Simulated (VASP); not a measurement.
Calculation: PBE GGA, VASP's PBE PAW potentials (set 64) (plane waves; VASP).

A VASP calculation is set up with these files.

File KPOINTS:
```
Automatic mesh
0
Gamma
12 12 8
0 0 0
```

File POSCAR:
```
AlB2
3.0063210
  0.5000000739  -0.8660253775   0.0000000000
  0.5000000739   0.8660253775   0.0000000000
  0.0000000000   0.0000000000   1.0950983614
Al B
1 2
direct
  0.0665264855   1.0665264855   0.0000000000
  0.3333330000   0.6666670000   0.5000000000
  0.6666670000   0.3333330000   0.5000000000
```

INCAR:
```
ALGO=Normal
EDIFF=1E-7
ENCUT=600
GGA=PE
ISIF=2
ISMEAR=1
LASPH=T
LCHARG=F
LREAL=F
LWAVE=F
NELM=100
PREC=Accurate
SIGMA=0.1
SYSTEM=AlB2
```

POTCAR, in this order: Al B (PBE.64 set). Program: vasp_std.

Problem. Estimate the energy per atom (σ→0), pressure, largest force, band gap (on the k-mesh).

Solution. 
The energy per atom (σ→0) comes out as -5738 meV/atom and the band gap (on the k-mesh) is none (metal, semimetal or under 0.01 eV). The pressure comes out as 2.42 GPa and the largest force is 0.734 eV/Å.

### OSZICAR
```
...
DAV:   6    -0.174151943661E+02    0.13982E+01   -0.30752E+00  3984   0.104E+01    0.259E+00
DAV:   7    -0.172173320170E+02    0.19786E+00   -0.98237E-01  4632   0.584E+00    0.899E-01
DAV:   8    -0.172149594635E+02    0.23726E-02   -0.15107E-02  3856   0.136E+00    0.175E-01
DAV:   9    -0.172148061311E+02    0.15333E-03   -0.11590E-03  5096   0.222E-01    0.712E-02
DAV:  10    -0.172148074088E+02   -0.12777E-05   -0.30721E-05  4336   0.509E-02    0.188E-02
DAV:  11    -0.172148080534E+02   -0.64467E-06   -0.15379E-06  5256   0.124E-02    0.303E-03
DAV:  12    -0.172148080230E+02    0.30475E-07   -0.24904E-07  3720   0.344E-03
   1 F= -.17214808E+02 E0= -.17214833E+02  d E =0.757415E-04
```

The compound is AlB2 in the AlB2 type structure. This cell was strained or had an atom moved on purpose. The electron count is odd and the run is not spin-polarised, which forces a metal.
